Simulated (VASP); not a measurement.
All values below come from optB88-vdW, VASP's PBE PAW potentials (set 64) (plane waves; VASP).

VASP input:

File POSCAR:
```
PtTe2
1.0
  2.0183315407  -3.4958523960   0.0000000000
  2.0183315407   3.4958523960   0.0000000000
  0.0000000000   0.0000000000   5.1716246989
Te Pt
2 1
Direct
  0.3333330000   0.6666670000   0.2614619918
  0.6666670000   0.3333330000   0.7385380082
  1.0000000000   0.0000000000   0.0000000000
```

### KPOINTS
```
Automatic mesh
0
Gamma
8 8 6
0 0 0
```

INCAR:
```
! general
SYSTEM   = PtTe2
PREC     = Accurate
ENCUT    = 520
LREAL    = F
LASPH    = T

! electronic loop
EDIFF    = 1E-6
NELM     = 100
ALGO     = Normal
LMAXMIX  = 6

! smearing
ISMEAR   = 1
SIGMA    = 0.1

! functional
GGA      = BO
LUSE_VDW = T
AGGAC    = 0.0
PARAM1   = 0.1833333333
PARAM2   = 0.22

! ions
IBRION   = 2
NSW      = 60
ISIF     = 3
EDIFFG   = -0.02

! output
LWAVE    = F
LCHARG   = F
```

POTCAR, in this order: Te Pt (PBE.64 set). Program: vasp_std.

Output of the run:

**OSZICAR**
```
       N       E                     dE             d eps       ncg     rms          rms(c)
DAV:   1     0.116630755860E+03    0.11663E+03   -0.95022E+03  1500   0.125E+03
DAV:   2    -0.301101421363E+01   -0.11964E+03   -0.11704E+03  1956   0.216E+02
DAV:   3    -0.729206782195E+01   -0.42811E+01   -0.42487E+01  1780   0.446E+01
DAV:   4    -0.734802196582E+01   -0.55954E-01   -0.55917E-01  1993   0.545E+00
DAV:   5    -0.734891857038E+01   -0.89660E-03   -0.89659E-03  1871   0.568E-01    0.132E+01
DAV:   6    -0.711929417167E+01    0.22962E+00   -0.22389E+00  1528   0.139E+01    0.894E+00
DAV:   7    -0.702550278196E+01    0.93791E-01   -0.58345E-01  1521   0.777E+00    0.376E+00
DAV:   8    -0.700472231789E+01    0.20780E-01   -0.57890E-02  1563   0.227E+00    0.941E-01
DAV:   9    -0.700317984835E+01    0.15425E-02   -0.97145E-03  1682   0.926E-01    0.305E-01
DAV:  10    -0.700333999674E+01   -0.16015E-03   -0.11367E-03  1710   0.254E-01    0.822E-02
DAV:  11    -0.700333532988E+01    0.46669E-05   -0.11124E-04  1780   0.872E-02    0.671E-02
DAV:  12    -0.700333495392E+01    0.37596E-06   -0.63067E-06  1710   0.189E-02
   1 F= -.70033350E+01 E0= -.70036149E+01  d E =-.700333E+01
       N       E                     dE             d eps       ncg     rms          rms(c)
DAV:   1    -0.919421157790E+01   -0.21909E+01   -0.40237E+01  1556   0.552E+01    0.117E+01
DAV:   2    -0.746245455636E+01    0.17318E+01   -0.10123E+01  1521   0.342E+01    0.712E+00
DAV:   3    -0.702392110599E+01    0.43853E+00   -0.15238E+00  1528   0.118E+01    0.378E+00
DAV:   4    -0.697119812681E+01    0.52723E-01   -0.14394E-01  1542   0.271E+00    0.257E+00
DAV:   5    -0.694287278460E+01    0.28325E-01   -0.87572E-02  1675   0.211E+00    0.153E+00
DAV:   6    -0.693929988411E+01    0.35729E-02   -0.27623E-02  1570   0.147E+00    0.724E-01
DAV:   7    -0.693915793171E+01    0.14195E-03   -0.28903E-03  1592   0.423E-01    0.449E-01
DAV:   8    -0.693902382717E+01    0.13410E-03   -0.25561E-04  1661   0.100E-01    0.251E-01
DAV:   9    -0.693899710172E+01    0.26725E-04   -0.57187E-05  1689   0.548E-02    0.497E-02
DAV:  10    -0.693899364487E+01    0.34568E-05   -0.64555E-06  1647   0.195E-02    0.508E-02
DAV:  11    -0.693899313082E+01    0.51405E-06   -0.29433E-06  1038   0.128E-02
   2 F= -.69389931E+01 E0= -.69388274E+01  d E =0.643418E-01
       N       E                     dE             d eps       ncg     rms          rms(c)
DAV:   1    -0.793135321751E+01   -0.99236E+00   -0.14726E+01  1549   0.341E+01    0.625E+00
DAV:   2    -0.733889487000E+01    0.59246E+00   -0.57646E+00  1535   0.219E+01    0.382E+00
DAV:   3    -0.709221057126E+01    0.24668E+00   -0.66858E-01  1535   0.870E+00    0.126E+00
DAV:   4    -0.706989972791E+01    0.22311E-01   -0.13475E-01  1549   0.209E+00    0.483E-01
DAV:   5    -0.706277140221E+01    0.71283E-02   -0.23357E-02  1682   0.128E+00    0.729E-01
DAV:   6    -0.706321347674E+01   -0.44207E-03   -0.26830E-03  1592   0.406E-01    0.459E-01
DAV:   7    -0.706287847455E+01    0.33500E-03   -0.10996E-03  1556   0.320E-01    0.227E-01
DAV:   8    -0.706290154163E+01   -0.23067E-04   -0.10372E-04  1843   0.751E-02    0.367E-02
DAV:   9    -0.706288936029E+01    0.12181E-04   -0.25434E-05  1619   0.467E-02    0.179E-02
DAV:  10    -0.706288859905E+01    0.76124E-06   -0.51857E-06  1535   0.144E-02
   3 F= -.70628886E+01 E0= -.70630260E+01  d E =-.595536E-01
       N       E                     dE             d eps       ncg     rms          rms(c)
DAV:   1    -0.706305182347E+01   -0.16246E-03   -0.25047E-03  1570   0.444E-01    0.792E-02
DAV:   2    -0.706294659852E+01    0.10522E-03   -0.87888E-04  1535   0.295E-01    0.519E-02
DAV:   3    -0.706291122472E+01    0.35374E-04   -0.10569E-04  1528   0.106E-01    0.197E-02
DAV:   4    -0.706290765521E+01    0.35695E-05   -0.16650E-05  1577   0.220E-02    0.709E-03
DAV:   5    -0.706290713141E+01    0.52380E-06   -0.38202E-06  1479   0.157E-02
   4 F= -.70629071E+01 E0= -.70630485E+01  d E =-.595722E-01
       N       E                     dE             d eps       ncg     rms          rms(c)
DAV:   1    -0.706466167177E+01   -0.17540E-02   -0.52584E-02  1528   0.166E+00    0.234E-01
DAV:   2    -0.706398004379E+01    0.68163E-03   -0.54439E-03  1556   0.717E-01    0.130E-01
DAV:   3    -0.706378010886E+01    0.19993E-03   -0.54525E-04  1682   0.240E-01    0.406E-02
DAV:   4    -0.706373516252E+01    0.44946E-04   -0.24052E-04  1668   0.918E-02    0.423E-02
DAV:   5    -0.706373418052E+01    0.98200E-06   -0.11238E-05  1745   0.268E-02    0.434E-02
DAV:   6    -0.706373481436E+01   -0.63384E-06   -0.11417E-06   862   0.102E-02
   5 F= -.70637348E+01 E0= -.70638461E+01  d E =-.827683E-03
       N       E                     dE             d eps       ncg     rms          rms(c)
DAV:   1    -0.707350461579E+01   -0.97704E-02   -0.47106E-01  1535   0.495E+00    0.697E-01
DAV:   2    -0.706732042666E+01    0.61842E-02   -0.48109E-02  1563   0.215E+00    0.394E-01
DAV:   3    -0.706557678488E+01    0.17436E-02   -0.47629E-03  1675   0.710E-01    0.122E-01
DAV:   4    -0.706517224052E+01    0.40454E-03   -0.21158E-03  1661   0.272E-01    0.130E-01
DAV:   5    -0.706516728520E+01    0.49553E-05   -0.98927E-05  1759   0.784E-02    0.131E-01
DAV:   6    -0.706517203141E+01   -0.47462E-05   -0.12093E-05  1689   0.322E-02    0.573E-02
DAV:   7    -0.706516840920E+01    0.36222E-05   -0.16632E-05  1570   0.334E-02    0.106E-02
DAV:   8    -0.706516825172E+01    0.15748E-06   -0.11249E-06   918   0.789E-03
   6 F= -.70651683E+01 E0= -.70651916E+01  d E =-.226112E-02
       N       E                     dE             d eps       ncg     rms          rms(c)
DAV:   1    -0.706715052263E+01   -0.19821E-02   -0.10214E-01  1535   0.230E+00    0.327E-01
DAV:   2    -0.706581214498E+01    0.13384E-02   -0.10438E-02  1556   0.998E-01    0.182E-01
DAV:   3    -0.706542956770E+01    0.38258E-03   -0.10304E-03  1682   0.332E-01    0.562E-02
DAV:   4    -0.706534240394E+01    0.87164E-04   -0.47152E-04  1647   0.128E-01    0.609E-02
DAV:   5    -0.706534091972E+01    0.14842E-05   -0.21638E-05  1752   0.366E-02    0.615E-02
DAV:   6    -0.706534220865E+01   -0.12889E-05   -0.24202E-06  1268   0.148E-02    0.281E-02
DAV:   7    -0.706534124239E+01    0.96627E-06   -0.42808E-06  1281   0.175E-02
   7 F= -.70653412E+01 E0= -.70653310E+01  d E =-.243411E-02
```

### OUTCAR
```
------------------------ aborting loop because EDIFF is reached ----------------------------------------
  FORCE on cell =-STRESS in cart. coord.  units (eV):
  Direction    XX          YY          ZZ          XY          YZ          ZX
  --------------------------------------------------------------------------------------
  Total        0.0376148      0.0376148     -0.0111340     -0.0000000      0.0000000     -0.0000000
  in kB        0.7811480      0.7811479     -0.2312209     -0.0000000      0.0000000     -0.0000000
  external PRESSURE =       0.4436917 kB  Pullay stress =       0.0000000 kB
  volume of cell :       77.15
      direct lattice vectors                 reciprocal lattice vectors
     2.046741588 -3.545060025 -0.000000000     0.244290732 -0.141041335  0.000000000
     2.046741588  3.545060025  0.000000000     0.244290732  0.141041335  0.000000000
    -0.000000000  0.000000000  5.316421428     0.000000000 -0.000000000  0.188096450
  FREE ENERGIE OF THE ION-ELECTRON SYSTEM (eV)
  ---------------------------------------------------
  free  energy   TOTEN  =        -7.0653412424 eV

  energy  without entropy=       -7.0653105466  energy(sigma->0) =       -7.06533101

 reached required accuracy - stopping structural energy minimisation
```
(Selected blocks of OUTCAR.)

CONTCAR:
```
PtTe2
   1.00000000000000
     2.0467415879687918   -3.5450600253990530   -0.0000000000000000
     2.0467415879687918    3.5450600253990530    0.0000000000000000
    -0.0000000000000000    0.0000000000000000    5.3164214283291429
  Te              Pt
     2     1
Direct
     0.3333330000000032    0.6666669999999968    0.2600720101141045
     0.6666669999999968    0.3333330000000032    0.7399279898858955
     1.0000000000000000    0.0000000000000000    0.0000000000000000
```

Energy and stress use the plane-wave basis of the starting cell.

The compound is PtTe2 in the 1T layered structure. This run relaxes it. Symmetry was kept, so distortions that lower it aren't found. The start is the result of an earlier pass.
